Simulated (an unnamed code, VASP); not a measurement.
# Cross-check of CaO between VASP and the unnamed code

Aim: how closely do two programs agree when they are given the same cell, functional and k mesh? The cell is generated by rule, not measured, and may not be a known phase. The structure shown is the end of the unnamed-code relaxation below.

Program: the unnamed code. Level of theory: plane waves, with VASP 6.6.1 beside it; LDA. Results are calculated unless marked as measured.

### 1. The starting structure

It takes space group I4/mmm (No. 139, tetragonal). The conventional cell has a = 3.422 Å, b = 3.422 Å, c = 4.648 Å, α = 90.00°, β = 90.00°, γ = 90.00°. O has 6 Ca at 2.32 to 2.42 Å nearest. Nearest to Ca lie 6 O at 2.32 to 2.42 Å. Farther neighbours and most contacts between anions are not listed.

### 2. The unnamed code: relaxation, LDA

The unnamed code runs on its default PAW (the set named soft_2) files.

This run makes the geometry at which the two programs are then compared.

Contents of input.yaml:

```yaml
crystal:
  lattice:
    - [3.422, 0.0, 0.0]
    - [0.0, 3.422, 0.0]
    - [0.0, 0.0, 4.8233928327]
  atoms:
    - { symbol: O, position: [0.0, 0.0, 0.0] }
    - { symbol: Ca, position: [0.5, 0.5, 0.0] }
    - { symbol: O, position: [0.5, 0.5, 0.5] }
    - { symbol: Ca, position: [0.0, 0.0, 0.5] }
kpoints:
  mp_grid: { grid: [8, 8, 6] }
scf:
  occupations: { method: fixed }
  max_iter: 120
hamiltonian:
  xc: lda
output: {}
relax:
  f_tol: 0.01
  max_steps: 40
  cell: { fix: [a, b, angles] }
```

Command:

```bash
dft run input.yaml --threads 4 --pin off --max-ram 10240MiB --backend cpu --events-out ev --progress --plain --runs-dir out
```

Numbers of over 12 decimals in the logs are rounded to 6 here.

The program printed:

```text
Engine: dft, aarch64-unknown-linux-gnu
Pseudopotentials: kind: paw
Pseudopotential: O, paw, valence charge 6, recommended cutoff 420 eV (normal), O.paw
Pseudopotential: Ca, paw, valence charge 10, recommended cutoff 420 eV (normal), Ca.paw
Functional definition: SPW92
  exchange = slater_x
  correlation = pw_c
Crystal: 4 atoms, lattice volume = 56.482 Å³
Basis set: ecut = 420 eV, 1093 PW (Γ)
Bands: 20, of which v1, the nominal top of the filled ones, is band 16 counted from 1 (15 counted from 0)
Symmetry: 32 space group operations
Space group: I4/mmm (ITA 139), of the structure as read, at distance tolerance 3.8e-5 Å
k-points: 60 of 384
Non-local potential: O, projectors of the file, l = 0: 2, l = 1: 2, l = 2: 1
Non-local potential: Ca, projectors of the file, l = 0: 3, l = 1: 2, l = 2: 2
PAW form: soft (Blöchl's): semilocal exchange-correlation on the pseudo side does not see the compensation charge
PAW frozen core: O, regenerated for the run's functional, and the local potential with it (the file was generated under x = pbe(κ = 0.804, μ = 0.219515), c = pbe(β = 0.066725))
PAW frozen core: Ca, regenerated for the run's functional, and the local potential with it (the file was generated under x = pbe(κ = 0.804, μ = 0.219515), c = pbe(β = 0.066725))
PAW one-centre angular grid: O, 110 points (default); XC on 64 Gauss nodes
PAW one-centre angular grid: Ca, 110 points (default); XC on 64 Gauss nodes
Initial density: superposition of atomic densities (neutral atoms: chi_scale 0, normalization atom), corrected by the library's trained network
Initial wavefunctions: pseudopotential atomic-orbital guess
Functional: x = slater, c = lda
SCF iter   1: F=—  HF=-4663.193035 eV  |F-HF|=—  |Δ(HF+E_count)|=         —  Δρ=1.63e-2  dr2=1.47e-1  ethr=1.77e-3  ⟨swp⟩=4.0  Hψ=5290  notcnv=0  defer=85
preconditioner: auto → none  [insulator: Δε(μ)=3.222 eV  Ē_g=16.702 eV  n_scr=14 (ndim 8)  ℏωp=26.1 eV  f_vac=0.000  ε∞_Penn≈3.5]
SCF iter   2: F=—  HF=-4663.179834 eV  |F-HF|=—  |Δ(HF+E_count)|=   1.32e-2  Δρ=1.51e-2  dr2=1.01e-1  ethr=4.60e-4  ⟨swp⟩=2.1  Hψ=2300  notcnv=0  defer=99
SCF iter   3: F=—  HF=-4663.155655 eV  |F-HF|=—  |Δ(HF+E_count)|=   2.42e-2  Δρ=2.41e-3  dr2=2.08e-3  ethr=3.16e-4  ⟨swp⟩=2.1  Hψ=1775  notcnv=0  defer=115
SCF iter   4: F=—  HF=-4663.155009 eV  |F-HF|=—  |Δ(HF+E_count)|=   6.46e-4  Δρ=6.11e-4  dr2=6.61e-5  ethr=6.51e-6  ⟨swp⟩=2.1  Hψ=1709  notcnv=0  defer=118
SCF iter   5: F=—  HF=-4663.154988 eV  |F-HF|=—  |Δ(HF+E_count)|=   2.16e-5  Δρ=9.41e-5  dr2=4.04e-6  ethr=2.07e-7  ⟨swp⟩=2.0  Hψ=1674  notcnv=0  defer=85
SCF iter   6: F=-4663.154987 eV  HF=-4663.154987 eV  |F-HF|=2.35e-8  |Δ(HF+E_count)|=   7.85e-7  Δρ=9.11e-6  dr2=3.43e-8  ethr=3.13e-10  ⟨swp⟩=3.0  Hψ=4755  notcnv=0
SCF 1 converged in 6 iterations: F = -4663.154987 eV  dr2 = 3.43e-8
  greatest PAW one-centre occupation: 0.996 electrons in one spin orbital (limit 2), on the Ca atom at site 3 (counted from 0), in its partial waves of l = 0
relax step   1: F+E_penalty+E_count = -4663.15498698 eV  Δ(F+E_penalty+E_count) = +0.000e0 eV  max|allowed force component| = 4.181e-29 eV/Å  Δτ_max = 0.0000 Å  P = -8.594 GPa  Ω = 56.482 Å³  fix = [a, b, alpha, beta, gamma]  reactions: a -8.730, b -8.730 GPa  (6 SCF iters, dr2 threshold 1.00e-7 eV, accepted)
[...]
relax step   4: F+E_penalty+E_count = -4663.21826837 eV  Δ(F+E_penalty+E_count) = +1.414e-4 eV  max|allowed force component| = 4.092e-30 eV/Å  Δτ_max = 0.0000 Å  P = -4.495 GPa  Ω = 54.482 Å³  energy of the carried Pulay correction = +7.468e-3 eV  fix = [a, b, alpha, beta, gamma]  reactions: a -6.743, b -6.743 GPa  (4 SCF iters, dr2 threshold 1.49e-7 eV, accepted)
[...]
relax step   5: F+E_penalty+E_count = -4663.21285937 eV  Δ(F+E_penalty+E_count) = +5.409e-3 eV  max|allowed force component| = 7.050e-30 eV/Å  Δτ_max = 0.0000 Å  P = -4.666 GPa  Ω = 54.482 Å³  fix = [a, b, alpha, beta, gamma]  reactions: a -6.852, b -6.852 GPa  stress off target by 2.92e-1 GPa on what of the cell is left free  SCF on the basis re-selected at this cell (its energy is not comparable with the rows above)  (6 SCF iters)
[...]
relax step   6: F+E_penalty+E_count = -4663.21312370 eV  Δ(F+E_penalty+E_count) = -2.643e-4 eV  max|allowed force component| = 2.219e-29 eV/Å  Δτ_max = 0.0000 Å  P = -4.528 GPa  Ω = 54.426 Å³  energy of the carried Pulay correction = +2.135e-4 eV  fix = [a, b, alpha, beta, gamma]  reactions: a -6.794, b -6.794 GPa  (4 SCF iters, dr2 threshold 2.13e-7 eV, accepted)
[...]
relax step   7: F+E_penalty+E_count = -4663.21291029 eV  Δ(F+E_penalty+E_count) = +2.134e-4 eV  max|allowed force component| = 1.381e-29 eV/Å  Δτ_max = 0.0000 Å  P = -4.532 GPa  Ω = 54.426 Å³  fix = [a, b, alpha, beta, gamma]  reactions: a -6.796, b -6.796 GPa  stress off target by 5.76e-3 GPa on what of the cell is left free  SCF on the basis re-selected at this cell (its energy is not comparable with the rows above)  (5 SCF iters)
basis re-selected at this cell: Δ(F+E_penalty+E_count) = +2.134e-4 eV, ΔP = -0.004 GPa vs the last step (what re-selecting the basis moved, of the pressure what is left beyond the Pulay correction that the steps carried, after the strain that the cell walked since its last selection, with what the two solves' SCF thresholds leave and, on support functions, any second-order correction that the steps lacked; it is no m [...]
SCF converged after 5 iterations
Free energy (F): -4663.212910 eV
Harris-Foulkes:  -4663.212910 eV  (|F-HF|=1.82e-12)
Internal energy: -4663.212910 eV  (E = F + TS)
E sigma→0 (E₀):  -4663.212910 eV
Fermi energy:    7.585284 eV
--- Per-component energies (eV) ---
  E_band       = -200.726555
  E_kinetic    = 908.855159
  E_local      = -1767.131371  (includes V_loc(G=0)·N_el)
  E_nonlocal   = 233.680797
  E_hartree    = 580.467338
  E_xc         = -419.616852
  E_vxc        = -531.972621  (∫ρ·V_xc dr)
  E_paw        = -1926.507835  (= ΣΔE_a)
  E_vpaw       = -205.098099  (= ΣTr[D̂ρ^β])
  E_aug_tail   = 0.004873  (compensation charges beyond the density's cutoff)
  E_ewald      = -2273.725193
  E_core_change = 0.760175  (= ΣΔE_core)
  E_smearing   = -0.000000  (= −TS)
  E_closure    = -0.000000  (closes the sum)
  Σ components = -4663.212910   (vs F -4663.212910, Δ=0.00e0)
--- Forces (eV/Å), atoms counted from 1 ---
  atom   1  O     -0.00000000    -0.00000000     0.00000000
  atom   2  Ca    -0.00000000    -0.00000000     0.00000000
  atom   3  O     -0.00000000    -0.00000000    -0.00000000
  atom   4  Ca    -0.00000000     0.00000000    -0.00000000
  max |Σ_I F_I| component: 2.31e-29 eV/Å
--- Stress (GPa, compression-positive) ---
       -6.795537       0.000000       0.000000
        0.000000      -6.795537       0.000000
        0.000000       0.000000      -0.005757
  P = ⅓ Tr σ = -4.5323 GPa (-45.323 kbar)
--- Relaxed structure (5 steps of the walk, 5 accepted, 2 SCFs on fresh bases) ---
  F+E_penalty+E_count = -4663.21291029 eV   max|allowed force component| = 1.381e-29 eV/Å   (the final SCF, on the basis selected at the relaxed cell)
  cell:  # Å, volume = 54.4263 Å³
    - [3.422, 0, 0.0]
    - [0, 3.422, 0.0]
    - [0.0, 0.0, 4.647814]
  atoms:
    - { symbol: O, position: [0, 0, 0.0] }
    - { symbol: Ca, position: [0.500000, 0.500000, 0.0] }
    - { symbol: O, position: [0.500000, 0.500000, 0.500000] }
    - { symbol: Ca, position: [0, 0, 0.500000] }
```

It took 5 s on 4 threads of Arm Neoverse V1, shared host; peak memory 0.35 GiB.

### 3. VASP: single point, LDA

The same cell, functional (in two slightly different forms) and mesh now go to VASP, with its own data sets.

Lines of VASP's logs that name or quote its potential files are left out.

Contents of INCAR:

```
SYSTEM = CaO
ALGO = Normal
EDIFF = 1E-7
ENCUT = 520
ISIF = 2
ISMEAR = 0
LASPH = .True.
LCHARG = .False.
LREAL = .False.
LWAVE = .False.
NBANDS = 24
NELM = 80
PREC = Accurate
SIGMA = 0.01
```

Contents of POSCAR:

```
CaO
1.0
    3.4220000000      0.0000000000      0.0000000000
    0.0000000000      3.4220000000      0.0000000000
    0.0000000000      0.0000000000      4.6478136147
O Ca
2 2
Direct
    0.0000000000      0.0000000000      0.0000000000
    0.5000000000      0.5000000000      0.5000000000
    0.5000000000      0.5000000000      0.0000000000
    0.0000000000      0.0000000000      0.5000000000
```

Contents of KPOINTS:

```
k-points
0
Gamma
  8 8 6
  0 0 0
```

The projector-augmented-wave data sets are O and Ca_sv (LDA family, release 64).

Command:

```bash
mpirun -np 1 vasp_std > vasp.out
```

The program printed:

```text
[banner, memory and clock lines left out]
POSCAR found type information on POSCAR O Ca
 POSCAR found :  2 types and       4 ions
 LDA part: xc-table for (Slater(with rela. corr.)+CA(PZ))
 , standard interpolation
 POSCAR, INCAR and KPOINTS ok, starting setup
 FFT: planning ... GRIDC
 FFT: planning ... GRID_SOFT
 FFT: planning ... GRID
 WAVECAR not read
 entering main loop
N       E                     dE             d eps       ncg     rms          rms(c)
DAV:   1     0.298015461238E+03    0.29802E+03   -0.16192E+04  2880   0.136E+03
DAV:   2    -0.950209824252E+01   -0.30752E+03   -0.28844E+03  3344   0.387E+02
DAV:   3    -0.310570739120E+02   -0.21555E+02   -0.21373E+02  4768   0.958E+01
DAV:   4    -0.318140414435E+02   -0.75697E+00   -0.75638E+00  3688   0.150E+01
DAV:   5    -0.318229665817E+02   -0.89251E-02   -0.89249E-02  4216   0.145E+00    0.120E+01
DAV:   6    -0.285593427974E+02    0.32636E+01   -0.16522E+01  4064   0.271E+01    0.506E+00
DAV:   7    -0.284528952004E+02    0.10645E+00   -0.18362E+00  3792   0.910E+00    0.257E+00
DAV:   8    -0.283984735712E+02    0.54422E-01   -0.25475E-01  3480   0.363E+00    0.745E-01
DAV:   9    -0.283873899536E+02    0.11084E-01   -0.60569E-02  4544   0.146E+00    0.153E-01
DAV:  10    -0.283879612825E+02   -0.57133E-03   -0.62911E-03  3800   0.517E-01    0.800E-02
DAV:  11    -0.283878999812E+02    0.61301E-04   -0.20941E-03  3576   0.262E-01    0.718E-02
DAV:  12    -0.283878057972E+02    0.94184E-04   -0.41560E-04  3552   0.132E-01    0.922E-03
DAV:  13    -0.283878067737E+02   -0.97657E-06   -0.21823E-05  3616   0.331E-02    0.432E-03
DAV:  14    -0.283878066837E+02    0.90075E-07   -0.88551E-07  3936   0.661E-03
   1 F= -.28387807E+02 E0= -.28387807E+02  d E =-.281070E-17
```

From OUTCAR (step 3):

```text
 ion  position               nearest neighbor table
   1  0.000  0.000  0.000-   4 2.32   4 2.32   3 2.42   3 2.42   3 2.42   3 2.42
   2  0.500  0.500  0.500-   3 2.32   3 2.32   4 2.42   4 2.42   4 2.42   4 2.42
   3  0.500  0.500  0.000-   2 2.32   2 2.32   1 2.42   1 2.42   1 2.42   1 2.42
   4  0.000  0.000  0.500-   1 2.32   1 2.32   2 2.42   2 2.42   2 2.42   2 2.42

   2 primitive cells build up your supercell.

   2 primitive cells build up your supercell.

----------------------------------------------------------------------------------------

  volume of cell :      27.2131

  direct lattice vectors                    reciprocal lattice vectors
    -1.711000000 -1.711000000 -2.323906807    -0.000000000 -0.292226768 -0.215154927
     1.711000000  1.711000000 -2.323906807     0.292226768  0.000000000 -0.215154927
     1.711000000 -1.711000000  2.323906807     0.292226768 -0.292226768  0.000000000

 Following reciprocal coordinates:
            Coordinates               Weight
  0.000000  0.000000  0.000000      1.000000
  0.125000  0.000000  0.000000      4.000000
  0.250000  0.000000  0.000000      4.000000
  0.375000  0.000000  0.000000      4.000000
  0.500000  0.000000  0.000000      2.000000
  0.125000  0.125000  0.000000      4.000000
  0.250000  0.125000  0.000000      8.000000
  0.375000  0.125000  0.000000      8.000000
  0.500000  0.125000  0.000000      4.000000
  0.250000  0.250000  0.000000      4.000000
  0.375000  0.250000  0.000000      8.000000
[...]
10     -12.7393      2.00000
     11       0.7953      2.00000
     12       1.6767      2.00000
     13       1.6767      2.00000
     14       1.7150      2.00000
     15       2.0153      2.00000
     16       2.0153      2.00000
     17       5.6344      0.00000
     18       7.1139      0.00000
     19       8.1812      0.00000
     20       8.5114      0.00000
     21       8.5114      0.00000
     22       9.7748      0.00000
     23      10.0926      0.00000
     24      10.6661      0.00000

 k-point    17 :       0.1250    0.0000    0.1667
  band No.  band energies     occupation
      1     -34.8213      2.00000
      2     -34.6844      2.00000
      3     -16.6051      2.00000
      4     -16.2052      2.00000
      5     -16.1856      2.00000
      6     -16.1346      2.00000
      7     -15.9018      2.00000
      8     -15.8794      2.00000
      9     -12.7880      2.00000
     10     -12.6317      2.00000
     11       0.7767      2.00000
     12       1.3908      2.00000
     13       1.4506      2.00000
     14       1.5532      2.00000
     15       1.8426      2.00000
     16       1.8470      2.00000
     17       6.0699      0.00000
     18       7.5927      0.00000
     19       8.2618      0.00000
     20       8.6249      0.00000
     21       8.6653      0.00000
     22      10.1032      0.00000
     23      10.2569      0.00000
     24      10.7644      0.00000

 k-point    18 :       0.2500    0.0000    0.1667
  band No.  band energies     occupation
      1     -34.7928      2.00000
      2     -34.6878      2.00000
      3     -16.7024      2.00000
      4     -16.4832      2.00000
      5     -16.2437      2.00000
      6     -16.0869      2.00000
      7     -15.9079      2.00000
      8     -15.9070      2.00000
      9     -12.4879      2.00000
     10     -12.3893      2.00000
     11       0.5211      2.00000
     12       0.7330      2.00000
     13       1.0540      2.00000
     14       1.2752      2.00000
     15       1.4613      2.00000
     16       1.6673      2.00000
     17       7.1344      0.00000
     18       8.1756      0.00000
     19       8.7114      0.00000
     20       8.9545      0.00000
     21       9.3760      0.00000
     22      10.0278      0.00000
     23      10.9044      0.00000
     24      11.0596      0.00000

 k-point    19 :       0.3750    0.0000    0.1667
  band No.  band energies     occupation
      1     -34.7562      2.00000
      2     -34.6992      2.00000
      3     -16.8375      2.00000
      4     -16.7441      2.00000
      5     -16.1824      2.00000
      6     -16.0251      2.00000
      7     -15.9801      2.00000
      8     -15.9278      2.00000
      9     -12.2118      2.00000
     10     -12.1673      2.00000
     11       0.0483      2.00000
     12       0.1153      2.00000
     13       1.0266      2.00000
     14       1.0915      2.00000
     15       1.1125      2.00000
     16       1.4571      2.00000
     17       8.3090      0.00000
     18       8.4343      0.00000
     19       9.3111      0.00000
     20       9.4611      0.00000
     21       9.5708      0.00000
     22      10.3739      0.00000
     23      10.6864      0.00000
     24      11.3284      0.00000

 [... further k-points ...]

------------------------ aborting loop because EDIFF is reached ----------------------------------------

  FORCE on cell =-STRESS in cart. coord.  units (eV):
  Direction    XX          YY          ZZ          XY          YZ          ZX
  --------------------------------------------------------------------------------------
  augment    64.93970    64.93970    65.65696    -0.00000    -0.00000     0.00000
  -------------------------------------------------------------------------------------
  Total       -2.0621875     -2.0621875      0.3679025      0.0000000      0.0000000      0.0000000
  in kB      -60.7057762    -60.7057762     10.8301521      0.0000000      0.0000000      0.0000000
  external PRESSURE =     -36.8604668 kB  Pullay stress =       0.0000000 kB

 VOLUME and BASIS-vectors are now :
 -----------------------------------------------------------------------------
  energy-cutoff  :      520.00
  volume of cell :       54.43
      direct lattice vectors                 reciprocal lattice vectors
     3.422000000  0.000000000  0.000000000     0.292226768  0.000000000  0.000000000
     0.000000000  3.422000000  0.000000000     0.000000000  0.292226768  0.000000000
     0.000000000  0.000000000  4.647813615     0.000000000  0.000000000  0.215154927

 POSITION                                       TOTAL-FORCE (eV/Angst)
 -----------------------------------------------------------------------------------
      0.00000      0.00000      0.00000         0.000000      0.000000     -0.000000
      1.71100      1.71100      2.32391         0.000000      0.000000      0.000000
      1.71100      1.71100      0.00000        -0.000000     -0.000000     -0.000000
      0.00000      0.00000      2.32391         0.000000      0.000000     -0.000000
 -----------------------------------------------------------------------------------
    total drift:                                0.000000      0.000000      0.000000

  FREE ENERGIE OF THE ION-ELECTRON SYSTEM (eV)
  ---------------------------------------------------
  free  energy   TOTEN  =       -28.3878066837 eV

  energy  without entropy=      -28.3878066837  energy(sigma->0) =      -28.38780668

[... 5 further parts left out ...]
```

The run ends at a pressure of -3.69 GPa.

### 4. Comparison

Known differences besides the potentials themselves: the two LDA forms differ slightly; fixed occupations in the unnamed code, narrow Gaussian smearing in VASP; the cutoff is 420 eV in the unnamed code and 520 eV in VASP; VASP's log shows a relativistic correction to its local exchange, the unnamed code's none; the unnamed code's pressure holds a Pulay correction, VASP's none. Total energies have different zeros and are not compared.

Both answers:

```csv
quantity,unnamed code,VASP,difference
pressure (GPa),-4.53,-3.69,-0.85
gap on the k mesh (eV),3.312,3.280,+0.032
```

A gap on the mesh is an upper bound, since the band edges may lie between its points.

### 5. Outcome

- difference in gap on the k mesh (single point, LDA): 0.032 eV
- difference in pressure (single point, LDA): -0.85 GPa

**Reading.** The difference in pressure is -0.85 GPa (single point, LDA), within the 1 GPa picked in this series as the mark of a large difference. 1 further pair of this series is not shown here. How closely two codes agree says nothing of how well the functional describes the real material.

[Lines on the potential files, build, host, timing and source positions are cut from VASP's logs without a mark.]

[Logs are printed without paths, hosts, clocks, repeated set-up lines and the standing remarks that a program may print on its own settings, such as how far it seeks lower states.]

[Hosts, paths, dates, database ids (printed as entryN), source tags and the programs' standing remarks are cut or masked in the printed files.]

[VASP runs that did not converge can be left out without a line of their own.]
